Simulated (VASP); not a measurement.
Calculation: LDA (Ceperley-Alder, Perdew-Zunger), VASP's LDA PAW potentials (set 64) (plane waves; VASP 6.6.1).

VASP input:

**KPOINTS**
```
Automatic mesh
0
Gamma
8 8 2
0 0 0
```

**POSCAR**
```
TaS2
1
    3.3389500000     0.0000000000     0.0000000000
   -1.6694750000     2.8916160000     0.0000000000
    0.0000000000     0.0000000000    17.5854700000
Ta S
2 4
Direct
  0.6666670000   0.3333330000   0.2500000000
  0.3333330000   0.6666670000   0.7500000000
  0.0000000000   0.0000000000   0.3381100000
  0.0000000000   0.0000000000   0.6618900000
  0.0000000000   0.0000000000   0.8381100000
  0.0000000000   0.0000000000   0.1618900000
```

### INCAR
```
SYSTEM = TaS2
PREC = Accurate
ENCUT = 300
EDIFF = 1E-6
NELM = 100
ALGO = Normal
LREAL = .FALSE.
LASPH = .TRUE.
ISMEAR = -1
SIGMA = 0.1
LMAXMIX = 6
LWAVE = .FALSE.
LCHARG = .FALSE.
ISIF = 2
```

POTCAR, in this order: Ta_pv S (LDA.64 set). Program: vasp_std.

The run wrote:

OUTCAR:
```
 ion  position               nearest neighbor table
   1  0.667  0.333  0.250-   3 2.47   6 2.47   3 2.47   6 2.47   3 2.47   6 2.47
   2  0.333  0.667  0.750-   4 2.47   5 2.47   4 2.47   5 2.47   4 2.47   5 2.47
   3  0.000  0.000  0.338-   1 2.47   1 2.47   1 2.47
   4  0.000  0.000  0.662-   2 2.47   2 2.47   2 2.47
   5  0.000  0.000  0.838-   2 2.47   2 2.47   2 2.47
   6  0.000  0.000  0.162-   1 2.47   1 2.47   1 2.47
  LATTYP: Found a hexagonal cell.
 ALAT       =     3.3389500000
 C/A-ratio  =     5.2667664985
 Subroutine PRICEL returns:
 Original cell was already a primitive cell.
 Subroutine GETGRP returns: Found 24 space group operations
The static configuration has the point symmetry D_3d.
 The point group associated with its full space group is D_6h.
The dynamic configuration has the point symmetry D_3d.
 Subroutine INISYM returns: Found 24 space group operations
 Subroutine IBZKPT returns following result:
 Found     20 irreducible k-points:

 Following reciprocal coordinates:
            Coordinates               Weight
  0.000000  0.000000  0.000000      1.000000
  0.125000 -0.000000  0.000000      6.000000
  0.250000 -0.000000  0.000000      6.000000
  0.375000 -0.000000  0.000000      6.000000
  0.500000 -0.000000  0.000000      3.000000
  0.125000  0.125000  0.000000      6.000000
  0.250000  0.125000  0.000000     12.000000
  0.375000  0.125000  0.000000     12.000000
  0.250000  0.250000  0.000000      6.000000
  0.375000  0.250000  0.000000      6.000000
  0.000000  0.000000  0.500000      1.000000
  0.125000 -0.000000  0.500000      6.000000
  0.250000 -0.000000  0.500000      6.000000
  0.375000 -0.000000  0.500000      6.000000
  0.500000 -0.000000  0.500000      3.000000
  0.125000  0.125000  0.500000      6.000000
  0.250000  0.125000  0.500000     12.000000
  0.375000  0.125000  0.500000     12.000000
...
```

### OSZICAR
```
       N       E                     dE             d eps       ncg     rms          rms(c)
DAV:   1     0.259500306213E+03    0.25950E+03   -0.18107E+04  1256   0.996E+02
DAV:   2    -0.348089429356E+02   -0.29431E+03   -0.28909E+03  1381   0.275E+02
DAV:   3    -0.534390985862E+02   -0.18630E+02   -0.17970E+02  1338   0.678E+01
DAV:   4    -0.540014771018E+02   -0.56238E+00   -0.55881E+00  1400   0.118E+01
DAV:   5    -0.540182614706E+02   -0.16784E-01   -0.16770E-01  1445   0.195E+00    0.283E+01
DAV:   6    -0.510956163884E+02    0.29226E+01   -0.14493E+01  1229   0.191E+01    0.151E+01
DAV:   7    -0.508355244991E+02    0.26009E+00   -0.21101E+00  1276   0.681E+00    0.381E+00
DAV:   8    -0.508071833478E+02    0.28341E-01   -0.30384E-01  1352   0.284E+00    0.109E+00
DAV:   9    -0.508033495177E+02    0.38338E-02   -0.23603E-02  1522   0.745E-01    0.563E-01
DAV:  10    -0.508014963605E+02    0.18532E-02   -0.15125E-02  1388   0.662E-01    0.167E-01
DAV:  11    -0.508015866436E+02   -0.90283E-04   -0.39636E-03  1384   0.300E-01    0.933E-02
DAV:  12    -0.508017290489E+02   -0.14241E-03   -0.87158E-04  1464   0.151E-01    0.550E-02
DAV:  13    -0.508018854853E+02   -0.15644E-03   -0.10893E-04  1200   0.479E-02    0.168E-02
DAV:  14    -0.508019397799E+02   -0.54295E-04   -0.59561E-05  1264   0.374E-02    0.106E-02
DAV:  15    -0.508019466026E+02   -0.68226E-05   -0.10546E-05  1224   0.187E-02    0.133E-02
DAV:  16    -0.508019472067E+02   -0.60413E-06   -0.32023E-06  1008   0.739E-03
   1 F= -.50801947E+02 E0= -.50728049E+02  d E =-.147796E+00
```

OUTCAR:
```
------------------------ aborting loop because EDIFF is reached ----------------------------------------
  FORCE on cell =-STRESS in cart. coord.  units (eV):
  Direction    XX          YY          ZZ          XY          YZ          ZX
  --------------------------------------------------------------------------------------
  Total       -4.5345828     -4.5345843     -2.5338880      0.0000000      0.0000000     -0.0000000
  in kB      -42.7901099    -42.7901241    -23.9107656      0.0000000      0.0000000     -0.0000000
  external PRESSURE =     -36.4969999 kB  Pullay stress =       0.0000000 kB
  volume of cell :      169.79
      direct lattice vectors                 reciprocal lattice vectors
     3.338950000  0.000000000  0.000000000     0.299495350  0.172913693  0.000000000
    -1.669475000  2.891616000  0.000000000     0.000000000  0.345827385  0.000000000
     0.000000000  0.000000000 17.585470000     0.000000000  0.000000000  0.056865128
  FREE ENERGIE OF THE ION-ELECTRON SYSTEM (eV)
  ---------------------------------------------------
  free  energy   TOTEN  =       -50.8019472067 eV

  energy  without entropy=      -50.6541507174  energy(sigma->0) =      -50.72804896
```
(Selected blocks of OUTCAR.)

At this cut-off the stress carries a Pulay error, which pulls relaxed volumes low.

The structure comes from a computed database's TaS2 entry (P6_3/mmc); how it stands against other phases isn't given here. The cell was not relaxed at this level.
